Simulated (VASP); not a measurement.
# SnNH₃Cl₂: constrained RPA: how the levels kept from screening move one pair's Coulomb integrals

SnNH₃Cl₂, molecule in box, 7 atoms in the cell. PBE, constrained RPA for the effective Coulomb interaction; PAW potentials N_GW, Sn_d_GW, Cl_GW, H_GW (PBE set).

Room added around the molecule (Å): 8; Target states: HOMO and LUMO; Empty bands asked for: 440; Cutoff of the response function (eV): 80.

## Input

INCAR.step1:
```
ENCUT = 420 ; PREC = Accurate
ISMEAR = -1 ; SIGMA = 0.02
LASPH = True ; EDIFF = 1E-7
GGA = PE ; ALGO = Normal
NELM = 150 ; LWAVE = True
LCHARG = False
```

INCAR.step2, as INCAR.step1 but for:
```
- NELM = 150
+ NELM = 40
+ NELMIN = 12
+ NBANDS = 458
+ LOPTICS = True
```

INCAR.step3:
```
ENCUT = 420 ; PREC = Accurate
ISMEAR = -1 ; SIGMA = 0.02
LASPH = True ; GGA = PE
ALGO = CRPA ; NBANDS = 460
ENCUTGW = 80 ; PRECFOCK = Fast
LOCALIZED_BASIS = BLOCH ; LWAVE = False
LCHARG = False ; NTARGET_STATES = 18 19
```

INCAR.step4, as INCAR.step3 but for:
```
+ NCRPA_BANDS = 18 19
```

INCAR.step5 to INCAR.step6 change the same tag again: NCRPA_BANDS = 17 18 19 20, 16 17 18 19 20 21.

KPOINTS:
```
k-points
0
Gamma
  1 1 1
```

POSCAR:
```
SnH3NCl2
1.0
   10.9400000000      0.0000000000      0.0000000000
    0.0000000000     11.8100000000      0.0000000000
    0.0000000000      0.0000000000     11.3200000000
N Sn Cl H
1 1 2 3
Direct
    0.3946389500      0.6009864500      0.4790459400
    0.4958820900      0.4615199000      0.4576501700
    0.5258820900      0.3928577500      0.6466872700
    0.3717504600      0.3386579200      0.3533127300
    0.4345841000      0.6613420800      0.5293904600
    0.3657266900      0.6362023700      0.4024999900
    0.6342733100      0.4649492000      0.3892314500
```

Commands (each step's output is kept before the next begins):
```
cat potpaw_PBE.64/N_GW/POTCAR potpaw_PBE.64/Sn_d_GW/POTCAR potpaw_PBE.64/Cl_GW/POTCAR potpaw_PBE.64/H_GW/POTCAR > POTCAR
cp INCAR.step1 INCAR
mpirun -np 4 vasp_std > vasp.out
cp INCAR.step2 INCAR
mpirun -np 4 vasp_std > vasp.out
cp INCAR.step3 INCAR
mpirun -np 4 vasp_std > vasp.out
rm WFULL*.tmp
cp INCAR.step4 INCAR
mpirun -np 4 vasp_std > vasp.out
rm WFULL*.tmp
cp INCAR.step5 INCAR
mpirun -np 4 vasp_std > vasp.out
rm WFULL*.tmp
cp INCAR.step6 INCAR
mpirun -np 4 vasp_std > vasp.out
```

## Result

- Smallest screened Coulomb mean in the table (eV): 6.26
- Largest (eV): 6.32

The same integrals with different levels kept from screening:

| Transitions left out of the screening | Number of target states | Screened Coulomb mean (eV) | Screened exchange between states (eV) | Bare exchange between states (eV) |
|---|---|---|---|---|
| nothing | 2 | 6.26 | 0.18 | 0.31 |
| HOMO and LUMO (bands 18 to 19) | 2 | 6.27 | 0.19 | 0.31 |
| HOMO-1 to LUMO+1 (bands 17 to 20) | 2 | 6.31 | 0.20 | 0.31 |
| HOMO-2 to LUMO+2 (bands 16 to 21) | 2 | 6.32 | 0.20 | 0.31 |

Target levels:

| Band | Energy (eV) | Occupation |
|---|---|---|
| 18 | -6.19 | 1.00 |
| 19 | -1.88 | 0.00 |

VASP 6.6.1 took 358 s on 4 cores (Intel Xeon Platinum 8259CL @ 2.50GHz (Skylake/Cascade Lake)), a shared host.
